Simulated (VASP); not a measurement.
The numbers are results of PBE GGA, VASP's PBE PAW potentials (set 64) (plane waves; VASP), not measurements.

VASP ran on this input.

INCAR:
```
SYSTEM = SnTe
PREC = Accurate
ENCUT = 400
EDIFF = 1E-6
NELM = 100
ALGO = Normal
LREAL = .FALSE.
LASPH = .TRUE.
ISMEAR = 0
SIGMA = 0.05
GGA = PE
LMAXMIX = 4
LWAVE = .FALSE.
LCHARG = .FALSE.
ISIF = 2
```

POSCAR:
```
SnTe
1
    0.0000000000     3.2089670000     3.1455810000
    3.1981660000     0.0000000000     3.1455810000
    3.1981660000     3.2089670000     0.0000000000
Sn Te
1 1
Direct
  0.0000000000   0.0000000000   0.0000000000
  0.4862300000   0.5137700000   0.5137700000
```

KPOINTS:
```
Automatic mesh
0
Gamma
7 7 7
0 0 0
```

POTCAR, in this order: Sn_d Te (PBE.64 set). Program: vasp_std.

Predict the energy per atom (σ→0).

- energy per atom (σ→0): -3.780 eV/atom

**OSZICAR**
```
...
DAV:   6    -0.755854143749E+01    0.59134E-01   -0.15234E-01  2200   0.291E+00    0.278E+00
DAV:   7    -0.755979190387E+01   -0.12505E-02   -0.54657E-02  2202   0.133E+00    0.840E-01
DAV:   8    -0.756023139351E+01   -0.43949E-03   -0.72699E-03  2080   0.790E-01    0.169E-01
DAV:   9    -0.756033797337E+01   -0.10658E-03   -0.58794E-04  2250   0.258E-01    0.370E-02
DAV:  10    -0.756035312907E+01   -0.15156E-04   -0.78851E-05  1890   0.793E-02    0.209E-02
DAV:  11    -0.756036068476E+01   -0.75557E-05   -0.34997E-05  1998   0.485E-02    0.218E-02
DAV:  12    -0.756036028907E+01    0.39569E-06   -0.24581E-06  2082   0.104E-02
   1 F= -.75603603E+01 E0= -.75603603E+01  d E =-.460928E-14
```

The compound is SnTe in the rock salt structure, which distorts at low temperature. The cell was not relaxed at this level, atoms are displaced from their ideal sites.
